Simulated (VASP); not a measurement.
# MgGeSe2 (P-4m2) in VASP: single point with LDA

Aim: the single point of MgGeSe2 with LDA.

Everything below comes from runs of VASP 6.6.1. Logs are shortened: lines on timing, memory, paths and dates and some standing lists are left out, and cuts for length are marked.

## (1) The structure

It takes space group P-4m2 (No. 115, tetragonal). The conventional cell has a = 4.074 Å, b = 4.074 Å, c = 5.762 Å, α = 90.00°, β = 90.00°, γ = 90.00°. Mg (site symmetry -4m2) has 4 Se at 2.50 Å as nearest neighbours. Ge (site symmetry -4m2) is surrounded by 4 Se at 2.50 Å. Se (site symmetry 2mm) has 2 Mg at 2.50 Å and 2 Ge at 2.50 Å as nearest neighbours.

The cell was built by a generator and needn't be a form met in nature.

## (2) Single point, LDA

Contents of INCAR:

```
SYSTEM = MgGeSe2
PREC = Accurate
ENCUT = 520
EDIFF = 1E-6
ISMEAR = 0
SIGMA = 0.1
LREAL = .False.
LASPH = .True.
NELM = 80
ALGO = Normal
ISIF = 2
LWAVE = .False.
LCHARG = .True.
LELF = .True.
LVHAR = .True.
NBANDS = 22
```

Contents of KPOINTS:

```
regular mesh
0
Gamma
  4 4 4
  0 0 0
```

Contents of POSCAR:

```
MgGeSe2
1.0
    4.0743200000      0.0000000000      0.0000000000
    0.0000000000      4.0743200000      0.0000000000
    0.0000000000      0.0000000000      5.7619600000
Mg Ge Se
1 1 2
Direct
    0.0000000000      0.0000000000      0.0000000000
    0.5000000000      0.5000000000      0.5000000000
    0.0000000000      0.5000000000      0.2500000000
    0.5000000000      0.0000000000      0.7500000000
```

Potentials or basis: VASP PAW LDA potentials, release 64 (Mg, Ge_d, Se).

Launch:

```
$ cat potpaw_LDA.64/Mg/POTCAR potpaw_LDA.64/Ge_d/POTCAR potpaw_LDA.64/Se/POTCAR > POTCAR
$ mpirun -np 1 vasp_std > vasp.out
```

OUTCAR:

```text
SYSTEM = MgGeSe2
   PREC = Accurate
   ENCUT = 520
   EDIFF = 1E-6
   ISMEAR = 0
   LREAL = .False.
   LASPH = .True.
   NELM = 80
   ISIF = 2

 ion  position               nearest neighbor table
   1  0.000  0.000  0.000-   3 2.50   4 2.50   3 2.50   4 2.50
   2  0.500  0.500  0.500-   3 2.50   4 2.50   4 2.50   3 2.50
   3  0.000  0.500  0.250-   1 2.50   2 2.50   1 2.50   2 2.50
   4  0.500  0.000  0.750-   1 2.50   2 2.50   2 2.50   1 2.50

  LATTYP: Found a simple tetragonal cell.
 ALAT       =     4.0743200000
 C/A-ratio  =     1.4142139056

  Lattice vectors:

 A1 = (   4.0743200000,   0.0000000000,   0.0000000000)
 A2 = (   0.0000000000,   4.0743200000,   0.0000000000)
 A3 = (   0.0000000000,   0.0000000000,   5.7619600000)

Analysis of symmetry for initial positions (statically):
=====================================================================
 Subroutine PRICEL returns:
 Original cell was already a primitive cell.

 Routine SETGRP: Setting up the symmetry group for a
 simple tetragonal supercell.

 Subroutine GETGRP returns: Found  8 space group operations
 (whereof  8 operations were pure point group operations)
 out of a pool of 16 trial point group operations.

The static configuration has the point symmetry D_2d.

Analysis of symmetry for dynamics (positions and initial velocities):
=====================================================================
 Subroutine PRICEL returns:
 Original cell was already a primitive cell.

 Routine SETGRP: Setting up the symmetry group for a
 simple tetragonal supercell.

 Subroutine GETGRP returns: Found  8 space group operations
 (whereof  8 operations were pure point group operations)
 out of a pool of 16 trial point group operations.

The dynamic configuration has the point symmetry D_2d.

 Subroutine INISYM returns: Found  8 space group operations
 (whereof  8 operations are pure point group operations),
 and found     1 'primitive' translations

----------------------------------------------------------------------------------------

                                     Primitive cell

  volume of cell :      95.6490

  direct lattice vectors                    reciprocal lattice vectors
     4.074320000  0.000000000  0.000000000     0.245439730  0.000000000  0.000000000
     0.000000000  4.074320000  0.000000000     0.000000000  0.245439730  0.000000000
     0.000000000  0.000000000  5.761960000     0.000000000  0.000000000  0.173552055

  length of vectors
     4.074320000  4.074320000  5.761960000     0.245439730  0.245439730  0.173552055

  position of ions in fractional coordinates (direct lattice)
     0.000000000  0.000000000  0.000000000
     0.500000000  0.500000000  0.500000000
     0.000000000  0.500000000  0.250000000
     0.500000000  0.000000000  0.750000000

  ion indices of the primitive-cell ions
   primitive index   ion index
                 1           1
                 2           2
                 3           3
                 4           4

----------------------------------------------------------------------------------------

 KPOINTS: regular mesh

Automatic generation of k-mesh.
 Grid dimensions read from file:
 generate k-points for:    4    4    4

 Generating k-lattice:

  Cartesian coordinates                     Fractional coordinates (reciprocal lattice)
     0.061359932  0.000000000  0.000000000     0.250000000  0.000000000  0.000000000
     0.000000000  0.061359932  0.000000000     0.000000000  0.250000000  0.000000000
     0.000000000  0.000000000  0.043388014     0.000000000  0.000000000  0.250000000

  Length of vectors
     0.061359932  0.061359932  0.043388014

  Shift w.r.t. Gamma in fractional coordinates (k-lattice)
     0.000000000  0.000000000  0.000000000

 Subroutine IBZKPT returns following result:
 ===========================================

 Found     18 irreducible k-points:

 Following reciprocal coordinates:
            Coordinates               Weight
  0.000000  0.000000  0.000000      1.000000
  0.250000  0.000000  0.000000      4.000000
  0.500000  0.000000  0.000000      2.000000
  0.250000  0.250000  0.000000      4.000000
  0.500000  0.250000  0.000000      4.000000
  0.500000  0.500000  0.000000      1.000000
[... 10 lines left out ...]
  0.500000  0.250000  0.500000      4.000000
  0.500000  0.500000  0.500000      1.000000
   k-points           NKPTS =     18   k-points in BZ     NKDIM =     18   number of bands    NBANDS=     22
   number of dos      NEDOS =    301   number of ions     NIONS =      4
   total plane-waves  NPLWV =  43200
   dimension x,y,z NGX =    30 NGY =   30 NGZ =   48
   dimension x,y,z NGXF=    60 NGYF=   60 NGZF=   96
   ions per type =               1   1   2
   NGX,Y,Z   is equivalent  to a cutoff of  12.24, 12.24, 13.85 a.u.
   NGXF,Y,Z  is equivalent  to a cutoff of  24.48, 24.48, 27.70 a.u.
 SYSTEM =  MgGeSe2
   PREC   = accura    normal or accurate (medium, high low for compatibility)
   ISTART =      0    job   : 0-new  1-cont  2-samecut
   ICHARG =      2    charge: 1-file 2-atom 10-const
   ISPIN  =      1    spin polarized calculation?
   LNONCOLLINEAR =      F non collinear calculations
   LSORBIT =      F    spin-orbit coupling
   LASPH  =      T    aspherical Exc in radial PAW
   ENCUT  =  520.0 eV  38.22 Ry    6.18 a.u.   7.58  7.58 10.71*2*pi/ulx,y,z
   NELM   =     80;   NELMIN=  2; NELMDL= -5     # of ELM steps
   EDIFF  = 0.1E-05   stopping-criterion for ELM
   LREAL  =      F    real-space projection
   EDIFFG = 0.1E-04   stopping-criterion for IOM
   NSW    =      0    number of steps for IOM
   IBRION =     -1    ionic relax: 0-MD 1-quasi-New 2-CG
   NFREE  =      0    steps in history (QN), initial steepest desc. (CG)
   ISIF   =      2    stress and relaxation
   ISYM   =      2    0-nonsym 1-usesym 2-fastsym
   POTIM  = 0.5000    time-step for ionic-motion
   TEBEG  =    0.0;   TEEND  =   0.0 temperature during run
   PSTRESS=    0.0 pullay stress
   NELECT =      28.0000    total number of electrons
   NUPDOWN=      -1.0000    fix difference up-down
   EMIN   =  10.00;   EMAX   =-10.00  energy-range for DOS
   EFERMI =   0.00;   METHOD = LEGACY
   ISMEAR =     0;   SIGMA  =   0.10  broadening in eV -4-tet -1-fermi 0-gaus
   EFERMI_NEDOS =   21; number of points for ismear=-14 and -15
   IALGO  =     38    algorithm
   IMIX   =      4    mixing-type and parameters
     AMIX     =   0.40;   BMIX     =  1.00
     AMIX_MAG =   1.60;   BMIX_MAG =  1.00
  volume/ion in A,a.u.               =      23.91       161.37
  Fermi-wavevector in a.u.,A,eV,Ry     =   1.087011  2.054153 16.076552  1.181593
  Thomas-Fermi vector in A             =   2.223161
   LORBIT       =      0    0 simple, 1 ext, 2 COOP (PROOUT), +10 PAW based schemes
   GGA     = CA    functional components
   LHFCALC =     F    Hartree Fock is set to
   AEXX    =    0.0000 exact exchange contribution
   IVDW    =     0    specifies the selected vdW correction
   LEPSILON=     F    determine dielectric tensor
   LRPA    =     F    only Hartree local field effects (RPA)
 non-spin polarized calculation
 Gauss-broadening in eV      SIGMA  =   0.10
  energy-cutoff  :      520.00
  volume of cell :       95.65
 maximum number of plane-waves:      2616
   NGX = 15   NGY = 15   NGZ = 21

 number of electron      27.9999990 magnetization

 Free energy of the ion-electron system (eV)
  ---------------------------------------------------
  ext. energy  EPLUGINS =         0.00000000
  ---------------------------------------------------
  free energy    TOTEN  =       -17.08585329 eV

  energy without entropy =      -17.07359598  energy(sigma->0) =      -17.07972463

 E-fermi :   4.1615     XC(G=0):  -9.3650

 val. band max:        4.1199861001   @ k =   0.2500   0.2500   0.2500
 cond. band min:       4.2059286809   @ k =   0.5000   0.5000   0.0000
 fundamental gap:      0.0859425808
 Fermi energy:         4.1615294093

 k-point     1 :       0.0000    0.0000    0.0000
  band No.  band energies     occupation
      1     -21.0926      2.00000
      2     -21.0633      2.00000
      3     -21.0531      2.00000
      4     -21.0531      2.00000
      5     -21.0239      2.00000
      6     -11.0183      2.00000
[... 14 lines left out ...]
     21      12.2245      0.00000
     22      12.2299      0.00000

 k-point     2 :       0.2500    0.0000    0.0000
  band No.  band energies     occupation
      1     -21.0893      2.00000
      2     -21.0640      2.00000
      3     -21.0559      2.00000
      4     -21.0530      2.00000
      5     -21.0231      2.00000
      6     -10.7195      2.00000
[... 14 lines left out ...]
     21      10.6575      0.00000
     22      10.8185      0.00000

 k-point     3 :       0.5000    0.0000    0.0000
  band No.  band energies     occupation
      1     -21.0857      2.00000
      2     -21.0647      2.00000
      3     -21.0589      2.00000
      4     -21.0529      2.00000
      5     -21.0223      2.00000
      6     -10.2106      2.00000
[... 14 lines left out ...]
     21       9.8193      0.00000
     22      10.7034      0.00000

 k-point     4 :       0.2500    0.2500    0.0000
  band No.  band energies     occupation
      1     -21.0858      2.00000
      2     -21.0648      2.00000
      3     -21.0559      2.00000
      4     -21.0555      2.00000
      5     -21.0224      2.00000
      6     -10.4329      2.00000
[... 14 lines left out ...]
     21       9.6133      0.00000
     22      10.1076      0.00000

 k-point     5 :       0.5000    0.2500    0.0000
  band No.  band energies     occupation
      1     -21.0822      2.00000
      2     -21.0655      2.00000
      3     -21.0587      2.00000
      4     -21.0556      2.00000
      5     -21.0217      2.00000
      6      -9.9477      2.00000
[... 14 lines left out ...]
     21      10.9057      0.00000
     22      11.1012      0.00000

 k-point     6 :       0.5000    0.5000    0.0000
  band No.  band energies     occupation
      1     -21.0783      2.00000
      2     -21.0663      2.00000
      3     -21.0586      2.00000
      4     -21.0586      2.00000
      5     -21.0210      2.00000
      6      -9.6203      2.00000
[... 14 lines left out ...]
     21      11.4679      0.00000
     22      13.0585      0.00000

 k-point     7 :       0.0000    0.0000    0.2500
  band No.  band energies     occupation
      1     -21.0927      2.00000
      2     -21.0633      2.00000
      3     -21.0531      2.00000
      4     -21.0531      2.00000
      5     -21.0239      2.00000
      6     -10.8974      2.00000
[... 174 lines left out ...]
      6     -10.4733      2.00000
[... 14 lines left out ...]
     21       9.5388      0.00000
     22      10.9817      0.00000

 k-point    15 :       0.5000    0.0000    0.5000
  band No.  band energies     occupation
      1     -21.0857      2.00000
      2     -21.0647      2.00000
      3     -21.0589      2.00000
      4     -21.0529      2.00000
      5     -21.0222      2.00000
      6     -10.1755      2.00000
[... 14 lines left out ...]
     21       9.9331      0.00000
     22      11.4513      0.00000

 k-point    16 :       0.2500    0.2500    0.5000
  band No.  band energies     occupation
      1     -21.0859      2.00000
      2     -21.0648      2.00000
      3     -21.0559      2.00000
      4     -21.0556      2.00000
      5     -21.0224      2.00000
      6     -10.2274      2.00000
[... 14 lines left out ...]
     21       9.0845      0.00000
     22      10.7392      0.00000

 k-point    17 :       0.5000    0.2500    0.5000
  band No.  band energies     occupation
      1     -21.0822      2.00000
      2     -21.0655      2.00000
      3     -21.0588      2.00000
      4     -21.0556      2.00000
      5     -21.0216      2.00000
      6      -9.9209      2.00000
[... 14 lines left out ...]
     21      10.2727      0.00000
     22      10.7563      0.00000

 k-point    18 :       0.5000    0.5000    0.5000
  band No.  band energies     occupation
      1     -21.0783      2.00000
      2     -21.0663      2.00000
      3     -21.0586      2.00000
      4     -21.0586      2.00000
      5     -21.0209      2.00000
      6      -9.6084      2.00000
[... 14 lines left out ...]
     21       9.4249      0.00000
     22      11.4420      0.00000

------------------------ aborting loop because EDIFF is reached ----------------------------------------

  FORCE on cell =-STRESS in cart. coord.  units (eV):
  Direction    XX          YY          ZZ          XY          YZ          ZX
  --------------------------------------------------------------------------------------
  -------------------------------------------------------------------------------------
  Total        4.5733306      4.5733306      3.6944068      0.0000000     -0.0000000      0.0000000
  in kB       76.6059794     76.6059794     61.8834890      0.0000000     -0.0000000      0.0000000
  external PRESSURE =      71.6984826 kB  Pullay stress =       0.0000000 kB

 VOLUME and BASIS-vectors are now :
 -----------------------------------------------------------------------------
  energy-cutoff  :      520.00
  volume of cell :       95.65
      direct lattice vectors                 reciprocal lattice vectors
     4.074320000  0.000000000  0.000000000     0.245439730  0.000000000  0.000000000
     0.000000000  4.074320000  0.000000000     0.000000000  0.245439730  0.000000000
     0.000000000  0.000000000  5.761960000     0.000000000  0.000000000  0.173552055

 POSITION                                       TOTAL-FORCE (eV/Angst)
 -----------------------------------------------------------------------------------
      0.00000      0.00000      0.00000        -0.000000     -0.000000      0.000000
      2.03716      2.03716      2.88098        -0.000000      0.000000      0.000000
      0.00000      2.03716      1.44049        -0.000000     -0.000000     -0.655056
      2.03716      0.00000      4.32147         0.000000     -0.000000      0.655056
 -----------------------------------------------------------------------------------
    total drift:                                0.000000      0.000000      0.000000

  FREE ENERGIE OF THE ION-ELECTRON SYSTEM (eV)
  ---------------------------------------------------
  free  energy   TOTEN  =       -17.0858532855 eV

  energy  without entropy=      -17.0735959782  energy(sigma->0) =      -17.07972463
```

It took 15 s on 1 thread of AMD EPYC 9R45 (Zen 5), shared host; peak memory 0.16 GiB.

Results:

```yaml
Free_energy: -17.0859 eV
Pressure: 7.2 GPa
Largest_force: 0.655 eV/Å
Band_gap_on_the_k_mesh: none (metal or under the smearing width)
```

Forces on the atoms (eV/Å):
```
Mg   0.000  0.000  0.000
Ge   0.000  0.000  0.000
Se   0.000  0.000 -0.655
Se   0.000  0.000  0.655
```

Levels at points of the mesh, in eV from the Fermi level:
| k point | band 11 | band 12 | band 13 | band 14 | band 15 | band 16 | band 17 | band 18 |
| --- | --- | --- | --- | --- | --- | --- | --- | --- |
| (0.00, 0.00, 0.00) | -2.78 | -2.65 | -2.65 | -2.49 | -0.33 | 1.41 | 2.43 | 2.43 |
| (0.50, 0.00, 0.00) | -4.91 | -3.95 | -2.97 | -0.66 | 2.67 | 2.73 | 2.73 | 3.45 |
| (0.50, 0.50, 0.00) | -4.52 | -4.52 | -3.79 | -1.02 | 0.04 | 0.04 | 2.41 | 6.17 |
| (0.00, 0.00, 0.50) | -4.29 | -3.23 | -3.23 | -0.81 | -0.05 | 2.24 | 3.01 | 3.37 |
| (0.50, 0.00, 0.50) | -3.63 | -3.22 | -2.95 | -2.08 | 1.39 | 2.09 | 2.70 | 3.55 |
| (0.50, 0.50, 0.50) | -4.90 | -4.90 | -4.68 | 0.89 | 2.28 | 2.28 | 3.80 | 3.83 |

Caveat: the k mesh is coarse (spacing up to 0.39 Å⁻¹), so the values aren't converged.
